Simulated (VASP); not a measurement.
Data:

```
CELL_PARAMETERS angstrom
      3.18352     0.00000     0.00000
     -1.59176     2.75701     0.00000
      0.00000     0.00000    22.21488
ATOMIC_POSITIONS crystal
  Mo 0.66667 0.33333 0.15144
  Mo 0.33333 0.66667 0.84856
  S  0.33333 0.66667 0.22175
  S  0.66667 0.33333 0.77825
  S  0.66667 0.33333 0.91884
  S  0.33333 0.66667 0.08116
```

Level of theory: PBE GGA, VASP's PBE PAW potentials (set 64) (plane waves; VASP). Numerical set-up: 400 eV cut-off, Gaussian smearing of 0.050 eV, potentials Mo_sv S.

The cell holds a wide vacuum, so values per volume refer to the whole cell.

Q: Give the energies of bands 17 to 30 at the high-symmetry points, in eV from the valence-band maximum.

A: 
```
band      Γ      M      K      A      L      H
----  -----  -----  -----  -----  -----  -----
17    -2.85  -4.37  -4.32  -2.85  -4.37  -4.32
18    -2.85  -4.24  -4.27  -2.85  -4.24  -4.27
19    -2.32  -3.40  -3.81  -2.32  -3.40  -3.81
20    -1.75  -3.39  -3.81  -1.75  -3.39  -3.81
21    -1.75  -2.14  -3.11  -1.75  -2.14  -3.11
22    -1.74  -2.10  -3.11  -1.74  -2.10  -3.11
23    -1.74  -1.23  -2.40  -1.74  -1.23  -2.40
24    -1.71  -1.21  -2.40  -1.71  -1.21  -2.40
25    -0.38  -0.88  -0.27  -0.38  -0.88  -0.27
26     0.00  -0.86  -0.24   0.00  -0.86  -0.24
27     2.52   2.00   1.43   2.52   2.00   1.43
28     2.52   2.00   1.43   2.52   2.01   1.43
29     2.53   2.48   2.70   2.55   2.48   2.70
30     2.55   2.55   2.94   2.67   2.55   2.95
```

The gap is indirect, 1.43 eV, from the valence maximum at Γ to the conduction minimum at K.

The cell is a sheet with vacuum, built from a database entry that may be metastable or hypothetical.
